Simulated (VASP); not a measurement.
Method: rev-vdW-DF2, VASP's PBE PAW potentials (set 64) (plane waves; VASP).

Input for VASP

### POSCAR
```
Mg2Ge
1
   -0.0000000000     3.1746179982     3.1746179982
    3.1746179982     0.0000000000     3.1746179982
    3.1746179982     3.1746179982    -0.0000000000
Mg Ge
2 1
Direct
  0.2500000000   0.2500000000   0.2500000000
  0.7500000000   0.7500000000   0.7500000000
  0.0000000000   0.0000000000   1.0000000000
```

File KPOINTS:
```
Automatic mesh
0
Gamma
8 8 8
0 0 0
```

INCAR:
```
SYSTEM = Mg2Ge
PREC = Accurate
ENCUT = 520
EDIFF = 1E-6
NELM = 100
ALGO = Normal
LREAL = .FALSE.
LASPH = .TRUE.
ISMEAR = 1
SIGMA = 0.1
GGA = MK
PARAM1 = 0.1234568
PARAM2 = 0.7114
ZAB_VDW = -1.8867
LUSE_VDW = .TRUE.
AGGAC = 0.0
LMAXMIX = 4
LWAVE = .FALSE.
LCHARG = .FALSE.
IBRION = 2
ISIF = 3
NSW = 60
EDIFFG = -0.02
```

POTCAR, in this order: Mg Ge_d (PBE.64 set). Program: vasp_std.

Output of the run:

File OSZICAR:
```
       N       E                     dE             d eps       ncg     rms          rms(c)
DAV:   1     0.877245281677E+02    0.87725E+02   -0.92375E+03   789   0.234E+03
DAV:   2     0.747120029508E+01   -0.80253E+02   -0.77505E+02   789   0.432E+02
DAV:   3    -0.321461067392E+01   -0.10686E+02   -0.10603E+02   969   0.103E+02
DAV:   4    -0.352193037564E+01   -0.30732E+00   -0.30724E+00   849   0.189E+01
DAV:   5    -0.352905728097E+01   -0.71269E-02   -0.71267E-02   940   0.309E+00    0.335E+00
DAV:   6    -0.307401158619E+01    0.45505E+00   -0.70227E-01   919   0.508E+00    0.171E+00
DAV:   7    -0.299263356806E+01    0.81378E-01   -0.31527E-01   919   0.386E+00    0.556E-01
DAV:   8    -0.299485100712E+01   -0.22174E-02   -0.18892E-02   899   0.247E+00    0.136E-01
DAV:   9    -0.299480059537E+01    0.50412E-04   -0.14160E-03   974   0.752E-01    0.248E-02
DAV:  10    -0.299481954991E+01   -0.18955E-04   -0.64479E-05   819   0.759E-02    0.109E-02
DAV:  11    -0.299482420354E+01   -0.46536E-05   -0.96862E-06   854   0.285E-02    0.229E-03
DAV:  12    -0.299482436271E+01   -0.15917E-06   -0.88072E-07   617   0.976E-03
   1 F= -.29948244E+01 E0= -.29948937E+01  d E =-.299482E+01
       N       E                     dE             d eps       ncg     rms          rms(c)
DAV:   1    -0.302731936088E+01   -0.32495E-01   -0.42856E-01   944   0.126E+01    0.974E-01
DAV:   2    -0.300380425562E+01    0.23515E-01   -0.39812E-02   899   0.354E+00    0.494E-01
DAV:   3    -0.299749547791E+01    0.63088E-02   -0.85460E-03   919   0.146E+00    0.143E-01
DAV:   4    -0.299680936361E+01    0.68611E-03   -0.62342E-04   904   0.412E-01    0.502E-02
DAV:   5    -0.299678970719E+01    0.19656E-04   -0.19553E-05   894   0.463E-02    0.182E-02
DAV:   6    -0.299678927394E+01    0.43325E-06   -0.30325E-06   669   0.336E-02
   2 F= -.29967893E+01 E0= -.29968587E+01  d E =-.196491E-02
```

File OUTCAR:
```
------------------------ aborting loop because EDIFF is reached ----------------------------------------
  FORCE on cell =-STRESS in cart. coord.  units (eV):
  Direction    XX          YY          ZZ          XY          YZ          ZX
  --------------------------------------------------------------------------------------
  Total        0.0245633      0.0245633      0.0245633      0.0000000     -0.0000000     -0.0000000
  in kB        0.6067438      0.6067438      0.6067438      0.0000000     -0.0000000     -0.0000000
  external PRESSURE =       0.6067438 kB  Pullay stress =       0.0000000 kB
  volume of cell :       64.86
      direct lattice vectors                 reciprocal lattice vectors
    -0.000000000  3.188997132  3.188997132    -0.156789103  0.156789103  0.156789103
     3.188997132  0.000000000  3.188997132     0.156789103 -0.156789103  0.156789103
     3.188997132  3.188997132 -0.000000000     0.156789103  0.156789103 -0.156789103
  FREE ENERGIE OF THE ION-ELECTRON SYSTEM (eV)
  ---------------------------------------------------
  free  energy   TOTEN  =        -2.9967892739 eV

  energy  without entropy=       -2.9969975267  energy(sigma->0) =       -2.99685869

 reached required accuracy - stopping structural energy minimisation
```
(Selected blocks of OUTCAR.)

### CONTCAR
```
Mg2Ge
   1.00000000000000
    -0.0000000000000000    3.1889971316301930    3.1889971316301930
     3.1889971316301930    0.0000000000000000    3.1889971316301930
     3.1889971316301930    3.1889971316301930   -0.0000000000000000
  Mg              Ge
     2     1
Direct
     0.2500000000000000    0.2500000000000000    0.2500000000000000
     0.7500000000000000    0.7500000000000000    0.7500000000000000
     1.0000000000000000    1.0000000000000000    0.0000000000000000
```

The compound is Mg2Ge in the antifluorite structure. This run relaxes it. Symmetry was kept, so distortions that lower it aren't found.
